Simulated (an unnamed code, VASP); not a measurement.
# Cross-check of Au (Au(100) film of 3 layers) between VASP and the unnamed code

Wanted: the spread between two codes on one cell, functional and k mesh. Of the first pair: The structure shown is the start of the unnamed-code relaxation below; VASP solves that cell, so the two are compared at the walk's first step.

Method: plane waves, with VASP 6.6.1 beside it; PBE, in the unnamed code.

## Step 1: The structure

The cell holds 3 atoms: 3 Au. Cell: a = 2.885 Å, b = 2.885 Å, c = 31.960 Å, α = 90.0°, β = 90.0°, γ = 90.0°. It derives from Au. Vacuum lies along c. The height across the vacuum is the one that the program set for its solve, not the one typed.

## Step 2: unnamed code: relaxation, PBE

The unnamed code runs on its PAW soft_1 files.

The two programs are compared at the cell with which this relaxation starts, whose forces are those of its first step.

input.yaml reads:

```yaml
crystal:
  lattice:
    - [2.885, 0.0, 0.0]
    - [0.0, 2.885, 0.0]
    - [0.0, 0.0, 15.08]
  atoms:
    - { symbol: Au, position: [0.0, 0.0, 0.36472149] }
    - { symbol: Au, position: [0.5, 0.5, 0.5] }
    - { symbol: Au, position: [0.0, 0.0, 0.63527851] }
  periodic: [true, true, false]
kpoints:
  mp_grid: { grid: [10, 10, 1] }
hamiltonian:
  xc: pbe
  pseudopotentials: { kind: paw, paw: { folder: soft_1 } }
scf:
  occupations: { method: gaussian, width: 0.1 }
output:
  forces: true
  stress: true
  eigenvalues: true
relax:
  adjacent_minimum: "off"
  f_tol: 0.005
  max_steps: 80
  cell: { stress_2d_tol: 0.02 }
```

Launch:

```console
$ dft run input.yaml --threads 4 --pin off --max-ram 20480MiB --backend cpu --events-out ev --progress --plain --runs-dir out
```

Numbers of over 12 decimals in the logs are rounded to 6 here.

The program printed:

```text
Warning: crystal.periodic: the lattice vector that does not repeat stood 0.000° off the slab's normal, 15.080 Å along it as the deck builds it. The run solves the slab on a vector along the normal, 31.960 Å long, with every atom where it was (on the deck's vector they left 11.00 Å outside them, and the widest stretch free of ions among them is 2.04 Å). A fractional position that the run reports is one of the run's ce [...]
crystal.periodic: the lattice vector that does not repeat stood 0.000° off the slab's normal, 15.080 Å along it as the deck builds it. The run solves the slab on a vector along the normal, 31.960 Å long, with every atom where it was (on the deck's vector they left 11.00 Å outside them, and the widest stretch free of ions among them is 2.04 Å). A fractional position that the run reports is one of the run's cell, which [...]
Engine: dft, aarch64-unknown-linux-gnu
Pseudopotentials: kind: paw
Pseudopotential: Au, paw, valence charge 19, recommended cutoff 420 eV (normal), soft_1/Au.paw
Functional definition: PBE
  parameter kappa = 0.804
  parameter beta = 0.066725
  exchange = pbe_x(kappa = kappa, mu = beta*pi^2/3)
  correlation = pbe_c(beta = beta)
Crystal: 3 atoms, lattice volume = 266.010 Å³
Basis set: ecut = 420 eV, 5175 PW (Γ), exchange–correlation on 40×40×432 points (8 copies of the dense FFT grid, shifted against one another)
Bands: 35, of which v1, the nominal top of the filled ones, is band 29 counted from 1 (28 counted from 0)
Symmetry: 16 space group operations
Space group: P4/mmm (ITA 123), of the structure as read, at distance tolerance 6.4e-5 Å
k-points: 21 of 100
Non-local potential: Au, projectors of the file, l = 0: 3, l = 1: 2, l = 2: 2, l = 3: 1
PAW form: soft (Blöchl's): semilocal exchange-correlation on the pseudo side does not see the compensation charge
PAW one-centre angular grid: Au, 590 points (default); XC on 64 Gauss nodes
Initial density: superposition of atomic densities (neutral atoms: chi_scale 0, normalization atom)
Initial wavefunctions: pseudopotential atomic-orbital guess
Functional: x = pbe(κ = 0.804, μ = 0.219515), c = pbe(β = 0.066725)
SCF iter   1: F=—  HF=-39453.419924 eV  |F-HF|=—  |Δ(HF+E_count)|=         —  Δρ=2.84e-2  dr2=2.62e0  ethr=3.10e-3  ⟨swp⟩=16.1  Hψ=5360  notcnv=0
preconditioner: auto → LDOS  [metal: Δε(μ)=0.071 eV  Ē_g=8.287 eV  σ=0.100 eV  W_gap=0.37  n_scr=20 (ndim 8)  ℏωp=13.1 eV  f_vac=0.755  D(μ)=0.97/eV (n_scr^D=8)  β→1.0]
SCF iter   2: F=—  HF=-39453.565951 eV  |F-HF|=—  |Δ(HF+E_count)|=   1.46e-1  Δρ=3.12e-2  dr2=2.54e0  ethr=3.10e-3  ⟨swp⟩=3.8  Hψ=2041  notcnv=0  defer=31
SCF iter   3: F=—  HF=-39452.715555 eV  |F-HF|=—  |Δ(HF+E_count)|=   8.50e-1  Δρ=2.44e-3  dr2=1.91e-2  ethr=3.10e-3  ⟨swp⟩=3.5  Hψ=1849  notcnv=0  defer=31
SCF iter   4: F=—  HF=-39452.725750 eV  |F-HF|=—  |Δ(HF+E_count)|=   1.02e-2  Δρ=1.09e-3  dr2=6.37e-3  ethr=3.35e-5  ⟨swp⟩=3.5  Hψ=1945  notcnv=0  defer=31
[...]
SCF iter   6: F=-39452.831725 eV  HF=-39452.831725 eV  |F-HF|=1.13e-7  |Δ(HF+E_count)|=   8.01e-9  Δρ=6.88e-6  dr2=1.54e-7  ethr=4.67e-10  ⟨swp⟩=6.1  Hψ=4013  notcnv=0
SCF 4 converged in 6 iterations: F = -39452.831725 eV  dr2 = 1.54e-7
relax step   4: F+E_penalty+E_count = -39452.83172486 eV  Δ(F+E_penalty+E_count) = -1.444e-3 eV  max|allowed force component| = 1.398e-2 eV/Å  Δτ_max = 0.0222 Å  P = +0.040 N/m  Ω = 250.057 Å³  energy of the carried Pulay correction = +1.204e-3 eV  fix = [c, alpha, beta]  reactions: c +0.000 N/m  (6 SCF iters, dr2 threshold 3.00e-7 eV, accepted)
[...]
relax step   5: F+E_penalty+E_count = -39452.83178494 eV  Δ(F+E_penalty+E_count) = -6.009e-5 eV  max|allowed force component| = 5.372e-4 eV/Å  Δτ_max = 0.0041 Å  P = +0.003 N/m  Ω = 249.934 Å³  energy of the carried Pulay correction = +1.214e-3 eV  fix = [c, alpha, beta]  reactions: c +0.000 N/m  (7 SCF iters, dr2 threshold 1.22e-8 eV, accepted)
[...]
relax step   6: F+E_penalty+E_count = -39452.83060279 eV  Δ(F+E_penalty+E_count) = +1.182e-3 eV  max|allowed force component| = 4.027e-4 eV/Å  Δτ_max = 0.0000 Å  P = +0.000 N/m  Ω = 249.934 Å³  fix = [c, alpha, beta]  reactions: c +0.000 N/m  stress off target by 4.72e-4 N/m on what of the cell is left free  SCF on the basis re-selected at this cell (its energy is not comparable with the rows above)  (9 SCF iters)
basis re-selected at this cell: Δ(F+E_penalty+E_count) = +1.182e-3 eV, ΔP = -0.003 N/m vs the last step (what re-selecting the basis moved, of the pressure what is left beyond the Pulay correction that the steps carried, after the strain that the cell walked since its last selection, with what the two solves' SCF thresholds leave and, on support functions, any second-order correction that the steps lacked; it is no m [...]
SCF converged after 9 iterations
Free energy (F): -39452.830603 eV
Harris-Foulkes:  -39452.830603 eV  (|F-HF|=6.55e-11)
Internal energy: -39452.828096 eV  (E = F + TS)
E sigma→0 (E₀):  -39452.829350 eV
Entropy (-TS):   -0.002507 eV (-0.836 meV/atom)
Fermi energy:    -5.290173 eV
--- Per-component energies (eV) ---
  E_band       = -2065.417991
  E_kinetic    = 1732.998131
  E_local      = -225451.781907  (includes V_loc(G=0)·N_el)
  E_nonlocal   = 294.300280
  E_hartree    = 111665.441313
  E_xc         = -644.032020
  E_vxc        = -781.681492  (∫ρ·V_xc dr)
  E_paw        = -29195.558157  (= ΣΔE_a)
  E_vpaw       = -1190.140408  (= ΣTr[D̂ρ^β])
  E_aug_tail   = 0.004839  (compensation charges beyond the density's cutoff)
  E_ewald      = 102145.799425
  E_smearing   = -0.002507  (= −TS)
  E_closure    = 0.000000  (closes the sum)
  Σ components = -39452.830603   (vs F -39452.830603, Δ=0.00e0)
--- Forces (eV/Å), atoms counted from 1 ---
  atom   1  Au     0.00000000     0.00000000     0.00040271
  atom   2  Au     0.00000000     0.00000000     0.00000000
  atom   3  Au     0.00000000     0.00000000    -0.00040271
  max |Σ_I F_I| component: 0.00e0 eV/Å
--- 2D stress c σ (N/m, compression-positive) ---
        0.000472       0.000000       0.000000
        0.000000       0.000472       0.000000
        0.000000       0.000000       0.000000
  P = ½ c Tr σ = 0.0005 N/m
--- Band table (eV; the first three rows and the last of 21) ---
  k-point 0: bands = [... 25 lower, -6.9462, -6.9431, -6.9431, -6.8340, -6.4992, -4.2639, -0.3714 (-0.3813°), -0.0470 (-0.1003°), ... 2 higher]
  k-point 1: bands = [... 25 lower, -7.2559, -7.1603, -6.9700, -6.8663, -6.1045, -3.6686, -0.2095 (-0.2179°), 0.1562 (0.1000°), ... 2 higher]
  k-point 2: bands = [... 25 lower, -7.4577, -7.4450, -7.2032, -6.9014, -5.3761, -2.4200, 0.2439 (0.2394°), 0.7612 (0.6966°), ... 2 higher]
  k-point 20: bands = [... 25 lower, -5.8906, -5.8904, -1.9769, -1.9769, 0.7558, 0.7558, 1.0657, 1.2445, ... 2 higher]
  ° read free of the cell's end (the report's vacuum.weakly_bound_levels)
--- Relaxed structure (5 steps of the walk, 5 accepted, 1 SCFs on fresh bases) ---
  F+E_penalty+E_count = -39452.83060279 eV   max|allowed force component| = 4.027e-4 eV/Å   (the final SCF, on the basis selected at the relaxed cell)
  cell:  # Å, volume = 249.9339 Å³
    - [2.796464, 0, 0.0]
    - [0, 2.796464, 0.0]
    - [0.0, 0.0, 31.9599997232]
  atoms:
    - { symbol: Au, position: [0, 0, 0.166519] }
    - { symbol: Au, position: [0.500000, 0.500000, 0.235920] }
    - { symbol: Au, position: [0, 0, 0.305321] }
```

Elapsed: 26 s, on 4 threads of Arm Neoverse V1, shared host; peak memory 0.63 GiB.

## Step 3: VASP: single point, PBE, start cell, pair 1

The same cell, functional, mesh and smearing now go to VASP, with its own data sets.

Lines of VASP's logs that name or quote its potential files are left out.

INCAR reads:

```
SYSTEM = Au
PREC = Accurate
ENCUT = 400
EDIFF = 1E-06
NELM = 120
ISMEAR = 0
SIGMA = 0.1
LREAL = .FALSE.
ALGO = Normal
GGA = PE
NBANDS = 22
LASPH = .TRUE.
LORBIT = 11
LWAVE = .FALSE.
LCHARG = .FALSE.
ISIF = 2
LDIPOL = .TRUE.
IDIPOL = 3
DIPOL = 0.5 0.5 0.236
LVHAR = .TRUE.
GGA_COMPAT = .FALSE.
NELMDL = -8
KPAR = 2
```

POSCAR reads:

```
Au
1.0
    2.8850000000      0.0000000000      0.0000000000
    0.0000000000      2.8850000000      0.0000000000
    0.0000000000      0.0000000000     31.9600000000
Au
3
Direct
    0.0000000000      0.0000000000      0.1720901126
    0.5000000000      0.5000000000      0.2359198999
    0.0000000000      0.0000000000      0.2997496871
```

KPOINTS reads:

```
Automatic mesh
0
Gamma
10 10 1
0 0 0
```

Potentials, in the order of the species: Au (PBE family, release 64).

Launch:

```console
$ mpirun -np 2 vasp_std
```

The program printed:

```text
[banner, memory and clock lines left out]
running    2 mpi-ranks, on    1 nodes
 distrk:  each k-point on    1 cores,    2 groups
 distr:  one band on    1 cores,    1 groups

 POSCAR found type information on POSCAR Au
 POSCAR found :  1 types and       3 ions
 LDA part: xc-table for (Slater+PW92), standard interpolation
 POSCAR, INCAR and KPOINTS ok, starting setup
 FFT: planning ... GRIDC
 FFT: planning ... GRID_SOFT
 FFT: planning ... GRID
 WAVECAR not read
 entering main loop
       N       E                     dE             d eps       ncg     rms          rms(c)
DAV:   1     0.214321441402E+03    0.21432E+03   -0.10677E+04   940   0.928E+02
DAV:   2     0.344179969286E+01   -0.21088E+03   -0.19996E+03  1330   0.202E+02
DAV:   3    -0.931338054035E+01   -0.12755E+02   -0.12324E+02  1098   0.540E+01
DAV:   4    -0.949664225247E+01   -0.18326E+00   -0.18301E+00  1104   0.722E+00
DAV:   5    -0.950058786179E+01   -0.39456E-02   -0.39453E-02  1210   0.984E-01
DAV:   6    -0.950071441908E+01   -0.12656E-03   -0.12655E-03  1182   0.166E-01
DAV:   7    -0.950071927433E+01   -0.48553E-05   -0.48548E-05  1184   0.269E-02
DAV:   8    -0.950071946972E+01   -0.19539E-06   -0.19540E-06   890   0.505E-03    0.125E+01
DAV:   9    -0.880750900468E+01    0.69321E+00   -0.20182E+00  1020   0.115E+01    0.884E+00
DAV:  10    -0.877798530580E+01    0.29524E-01   -0.25946E-01   990   0.497E+00    0.293E+00
DAV:  11    -0.876921729757E+01    0.87680E-02   -0.71112E-02  1036   0.425E+00    0.919E-01
DAV:  12    -0.876603752363E+01    0.31798E-02   -0.10082E-02  1062   0.147E+00    0.970E-02
DAV:  13    -0.876616141041E+01   -0.12389E-03   -0.15630E-03  1086   0.354E-01    0.588E-02
DAV:  14    -0.876623779069E+01   -0.76380E-04   -0.15136E-04  1082   0.165E-01    0.200E-02
DAV:  15    -0.876634587539E+01   -0.10808E-03   -0.21655E-05  1060   0.327E-02    0.694E-03
DAV:  16    -0.876639060834E+01   -0.44733E-04   -0.45062E-06   956   0.135E-02    0.273E-03
DAV:  17    -0.876649235088E+01   -0.10174E-03   -0.25781E-05  1032   0.150E-02    0.334E-03
DAV:  18    -0.876651063552E+01   -0.18285E-04   -0.18568E-06   794   0.694E-03    0.101E-03
DAV:  19    -0.876652589570E+01   -0.15260E-04   -0.24048E-06   790   0.415E-03    0.573E-04
DAV:  20    -0.876652814072E+01   -0.22450E-05   -0.82338E-08   732   0.180E-03    0.350E-04
DAV:  21    -0.876653023421E+01   -0.20935E-05   -0.14597E-07   714   0.859E-04    0.130E-04
DAV:  22    -0.876653052209E+01   -0.28788E-06   -0.15656E-08   648   0.418E-04
   1 F= -.87665305E+01 E0= -.87641098E+01  d E =-.484150E-02
```

Parts of OUTCAR (step 3):

```text
ion  position               nearest neighbor table
   1  0.000  0.000  0.172-   2 2.88   2 2.88   2 2.88   2 2.88
   2  0.500  0.500  0.236-   3 2.88   3 2.88   3 2.88   3 2.88   1 2.88   1 2.88   1 2.88   1 2.88

  LATTYP: Found a simple tetragonal cell.
 ALAT       =     2.8850000000
 C/A-ratio  =    11.0779896014

 Subroutine GETGRP returns: Found 16 space group operations
 (whereof  8 operations were pure point group operations)

The static configuration has the point symmetry C_4v.
 The point group associated with its full space group is D_4h.

 Found     21 irreducible k-points:

   k-points           NKPTS =     21   k-points in BZ     NKDIM =     21   number of bands    NBANDS=     22

   dimension x,y,z NGX =    20 NGY =   20 NGZ =  210
   dimension x,y,z NGXF=    40 NGYF=   40 NGZF=  420

   ENCUT  =  400.0 eV  29.40 Ry    5.42 a.u.   4.70  4.70 52.12*2*pi/ulx,y,z

   NELECT =      33.0000    total number of electrons

 k-points in reciprocal lattice and weights: Automatic mesh
   0.00000000  0.00000000  0.00000000       0.010
   0.10000000  0.00000000  0.00000000       0.040
   0.20000000  0.00000000  0.00000000       0.040
   0.30000000  0.00000000  0.00000000       0.040
   0.40000000  0.00000000  0.00000000       0.040
   0.50000000  0.00000000  0.00000000       0.020
   0.10000000  0.10000000  0.00000000       0.040
   0.20000000  0.10000000  0.00000000       0.080
   0.30000000  0.10000000  0.00000000       0.080
[...]
0.50000000  0.40000000  0.00000000       0.040
   0.50000000  0.50000000  0.00000000       0.010

 dipolmoment           0.000000      0.000000      0.000000 electrons x Angstroem

 average (electrostatic) potential at core
       1 -75.4247       2 -75.8989       3 -75.4247

 E-fermi :  -2.2681

 k-point     1 :       0.0000    0.0000    0.0000
  band No.  band energies     occupation
    ...
     14      -4.4160      2.00000
     15      -4.1703      2.00000
     16      -4.1247      2.00000
     17      -4.1247      2.00000
     18      -3.3367      2.00000
     19      -0.9036      0.00000
     20       2.4999      0.00000
     21       2.7491      0.00000
     22       2.8398      0.00000

 k-point     2 :       0.1000    0.0000    0.0000
  band No.  band energies     occupation
    ...
     14      -4.5867      2.00000
     15      -4.3782      2.00000
     16      -4.2694      2.00000
     17      -4.0640      2.00000
     18      -2.9811      2.00000
     19      -0.3866      0.00000
     20       2.6642      0.00000
     21       2.9414      0.00000
     22       3.0164      0.00000

 k-point     3 :       0.2000    0.0000    0.0000
  band No.  band energies     occupation
    ...
     14      -4.8554      2.00000
     15      -4.5447      2.00000
     16      -4.3972      2.00000
     17      -4.0585      2.00000
     18      -2.2258      0.54927
     19       0.7502      0.00000
     20       3.1187      0.00000
     21       3.5126      0.00000
     22       3.5395      0.00000

  Total       -0.7985024     -0.7985024      1.4758677      0.0000000      0.0000000      0.0000000
  in kB       -4.8093725     -4.8093725      8.8891370      0.0000000      0.0000000      0.0000000
  external PRESSURE =      -0.2432027 kB  Pullay stress =       0.0000000 kB

  energy-cutoff  :      400.00
  volume of cell :      266.01
      direct lattice vectors                 reciprocal lattice vectors
     2.885000000  0.000000000  0.000000000     0.346620451  0.000000000  0.000000000
     0.000000000  2.885000000  0.000000000     0.000000000  0.346620451  0.000000000
     0.000000000  0.000000000 31.960000000     0.000000000  0.000000000  0.031289111

 POSITION                                       TOTAL-FORCE (eV/Angst)
 -----------------------------------------------------------------------------------
      0.00000      0.00000      5.50000         0.000000      0.000000     -0.371252
      1.44250      1.44250      7.54000         0.000000      0.000000     -0.000000
      0.00000      0.00000      9.58000         0.000000      0.000000      0.371252
 -----------------------------------------------------------------------------------
    total drift:                               -0.000000      0.000000      0.000032

  FREE ENERGIE OF THE ION-ELECTRON SYSTEM (eV)
  ---------------------------------------------------
  free  energy   TOTEN  =        -8.7665305221 eV

  energy  without entropy=       -8.7616890225  energy(sigma->0) =       -8.76410977

 vacuum level on the upper side and lower side of the slab         2.774         2.774

 total charge
# of ion       s       p       d       tot
------------------------------------------
    1        0.559   0.240   8.778   9.577
    2        0.520   0.338   8.782   9.639
    3        0.559   0.240   8.778   9.577
--------------------------------------------------
tot          1.637   0.818  26.338  28.793

[... 3 further parts left out ...]
```

The run ends at a pressure of -0.02 GPa, with forces up to 0.37 eV/Å.

## Step 4: Differences

Known differences besides the potentials themselves: the unnamed code cuts the interaction across the vacuum, VASP repeats the sheet with a dipole correction (LDIPOL); the data sets hold 57 valence electrons in the unnamed code (on its PAW soft_1 files) and 33 in VASP; the cutoff is 420 eV in the unnamed code and 400 eV in VASP. Total energies have different zeros and are not compared.

Forces (eV/Å; atoms numbered as in POSCAR):

```
atom       unnamed x, y, z          VASP x, y, z
 Au1  0.000, 0.000, -0.382  0.000, 0.000, -0.371
 Au2   0.000, 0.000, 0.000   0.000, 0.000, 0.000
 Au3   0.000, 0.000, 0.382   0.000, 0.000, 0.371
```

The forces differ by 4.8 meV/Å r.m.s., which is 2.8 % of the r.m.s. force of 0.175 eV/Å (both taken over all components). Where the cell holds vacuum, a pressure given here is an average over it and none of the material.

## Step 5: unnamed code: relaxation, PBE

This run makes the geometry at which the two programs are then compared.

The structure compared here is the end of the unnamed-code relaxation.

This is the run of step 2 again, met here at its other cell.

## Step 6: VASP: single point, PBE, relaxed cell, pair 2

The same cell, functional, mesh and smearing now go to VASP, with its own data sets.

INCAR is that of step 3.

POSCAR reads:

```
Au
1.0
    2.7964637745      0.0000000000      0.0000000000
    0.0000000000      2.7964637745      0.0000000000
    0.0000000000      0.0000000000     31.9599997232
Au
3
Direct
    0.0000000000      0.0000000000      0.1665186297
    0.5000000000      0.5000000000      0.2359199019
    0.0000000000      0.0000000000      0.3053211741
```

KPOINTS is that of step 3.

Launch:

```console
$ mpirun -np 2 vasp_std
```

The program printed:

```text
[... set-up lines as in an earlier step ...]
 entering main loop
       N       E                     dE             d eps       ncg     rms          rms(c)
DAV:   1     0.210982070792E+03    0.21098E+03   -0.10812E+04   932   0.935E+02
DAV:   2     0.141652722336E+01   -0.20957E+03   -0.19858E+03  1368   0.207E+02
DAV:   3    -0.946202569235E+01   -0.10879E+02   -0.10616E+02  1074   0.513E+01
DAV:   4    -0.960304862484E+01   -0.14102E+00   -0.14085E+00  1180   0.643E+00
[...]
DAV:  20    -0.887111922899E+01   -0.24484E-05   -0.11497E-07   744   0.160E-03    0.266E-04
DAV:  21    -0.887112026000E+01   -0.10310E-05   -0.60407E-08   696   0.100E-03    0.133E-04
DAV:  22    -0.887112063664E+01   -0.37664E-06   -0.26057E-08   630   0.684E-04
   1 F= -.88711206E+01 E0= -.88698659E+01  d E =-.250950E-02
```

Parts of OUTCAR (step 6):

```text
  Total       -0.0747092     -0.0747092     -0.0704383      0.0000000     -0.0000000      0.0000000
  in kB       -0.4789159     -0.4789159     -0.4515382      0.0000000     -0.0000000      0.0000000
  external PRESSURE =      -0.4697900 kB  Pullay stress =       0.0000000 kB

 POSITION                                       TOTAL-FORCE (eV/Angst)
 -----------------------------------------------------------------------------------
      0.00000      0.00000      5.32194        -0.000000      0.000000      0.007328
      1.39823      1.39823      7.54000         0.000000     -0.000000     -0.000000
      0.00000      0.00000      9.75806         0.000000      0.000000     -0.007328
 -----------------------------------------------------------------------------------
    total drift:                                0.000000      0.000000      0.000032

  FREE ENERGIE OF THE ION-ELECTRON SYSTEM (eV)
  ---------------------------------------------------
  free  energy   TOTEN  =        -8.8711206366 eV

  energy  without entropy=       -8.8686111376  energy(sigma->0) =       -8.86986589

[... 1 part as in an earlier step ...]

[... 2 further parts left out ...]
[key lines of the parts left out:]
E-fermi :  -2.3379
```

The run ends at a pressure of -0.05 GPa, with forces up to 0.0073 eV/Å.

(Continued in part 2 of 2.)

[Lines on the potential files, build, host, timing and source positions are cut from VASP's logs without a mark.]

[Logs are printed without paths, hosts, clocks, repeated set-up lines and the standing remarks that a program may print on its own settings, such as how far it seeks lower states.]

[Hosts, paths, dates, database ids (printed as entryN), source tags and the programs' standing remarks are cut or masked in the printed files.]

[VASP runs that did not converge can be left out without a line of their own.]
